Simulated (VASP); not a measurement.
Data:

```
CELL_PARAMETERS angstrom
      3.81538     0.00000     0.00000
      0.00000     3.81538     0.00000
      0.00000     0.00000     3.81538
ATOMIC_POSITIONS crystal
  Tl 0.00000 0.00000 0.00000
  Cl 0.50000 0.50000 0.50000
```

All values below come from PBE0 hybrid, VASP's PBE PAW potentials (set 64) (plane waves; VASP). Run with 520 eV cut-off, 6×6×6 Γ-centred mesh, Gaussian smearing of 0.050 eV, potentials Tl_d Cl.

Question: Give the stress tensor in GPa (positive for a compressed cell).

Answer: 
```
1.19  0.00  0.00
0.00  1.19  0.00
0.00  0.00  1.19
```
The pressure is its mean diagonal, 1.19 GPa.

The compound is TlCl in the CsCl type structure. This cell is one point of a volume scan, at 0.94 of the reference volume. The cell's shape comes from a PBE relaxation.
